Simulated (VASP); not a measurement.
Consider the following.

```
AlTi
1.0
    2.82335     0.00000     0.00000
    0.00000     2.82335     0.00000
    0.00000     0.00000     4.05982
Ti Al
1 1
Direct
  0.00000   0.00000   0.00000
  0.50000   0.50000   0.50000
```

All values below come from PBE GGA, VASP's PBE PAW potentials (set 64) (plane waves; VASP). Numerical set-up: 480 eV cut-off, 16×16×12 Γ-centred mesh, first-order Methfessel-Paxton smearing of 0.10 eV, potentials Ti_sv Al.

Each row applies one change to this cell, which was relaxed at other settings and keeps the small stress of the first row; at a fixed cut-off the stress holds a Pulay part, so it need not integrate to ΔE exactly. Stress is in GPa, positive when the cell is compressed.

| change | ΔE (meV/atom) | σxx | σyy | σzz | largest shear component, with its sign (GPa) | largest force (eV/Å) |
|---|---|---|---|---|---|---|
| none | 0.0 | 0.19 | 0.19 | 0.39 | 0.00 | 0.000 |
| isotropic strain of +0.5 % | 0.8 | -1.48 | -1.48 | -1.27 | 0.00 | 0.000 |
| isotropic strain of -0.5 % | 1.8 | 1.97 | 1.97 | 2.16 | 0.00 | 0.000 |
| isotropic strain of +1.0 % | 4.0 | -3.05 | -3.05 | -2.83 | 0.00 | 0.000 |
| isotropic strain of -1.0 % | 6.4 | 3.86 | 3.86 | 4.05 | 0.00 | 0.000 |
| isotropic strain of +1.5 % | 9.6 | -4.51 | -4.51 | -4.28 | 0.00 | 0.000 |
| isotropic strain of -1.5 % | … | … | … | … | … | … |
| isotropic strain of +2.0 % | 17.5 | -5.89 | -5.89 | -5.64 | 0.00 | 0.000 |
| isotropic strain of -2.0 % | 24.2 | 8.01 | 8.01 | 8.19 | 0.00 | 0.000 |
| isotropic strain of +2.5 % | 27.6 | -7.17 | -7.17 | -6.91 | 0.00 | 0.000 |
| isotropic strain of -2.5 % | … | … | … | … | … | … |
| isotropic strain of +3.0 % | 39.8 | -8.37 | -8.37 | -8.10 | 0.00 | 0.000 |
| isotropic strain of -3.0 % | 54.3 | 12.69 | 12.69 | 12.88 | 0.00 | 0.000 |

Task: What belongs in the gaps?

Result: 
- isotropic strain of -2.5 %, ΔE (meV/atom): 37.6
- isotropic strain of -2.5 %, σxx: 10.28
- isotropic strain of -2.5 %, σyy: 10.28
- isotropic strain of -2.5 %, σzz: 10.47
- isotropic strain of -2.5 %, largest shear component, with its sign (GPa): 0.00
- isotropic strain of -2.5 %, largest force (eV/Å): 0.000
- isotropic strain of -1.5 %, ΔE (meV/atom): 13.8
- isotropic strain of -1.5 %, σxx: 5.87
- isotropic strain of -1.5 %, σyy: 5.87
- isotropic strain of -1.5 %, σzz: 6.06
- isotropic strain of -1.5 %, largest shear component, with its sign (GPa): 0.00
- isotropic strain of -1.5 %, largest force (eV/Å): 0.000

Failed runs are left out, and for metals the shear rows, which the mesh's noise covers.

The compound is TiAl in the L1_0 structure. The electron count is odd and the run is not spin-polarised, which forces a metal.
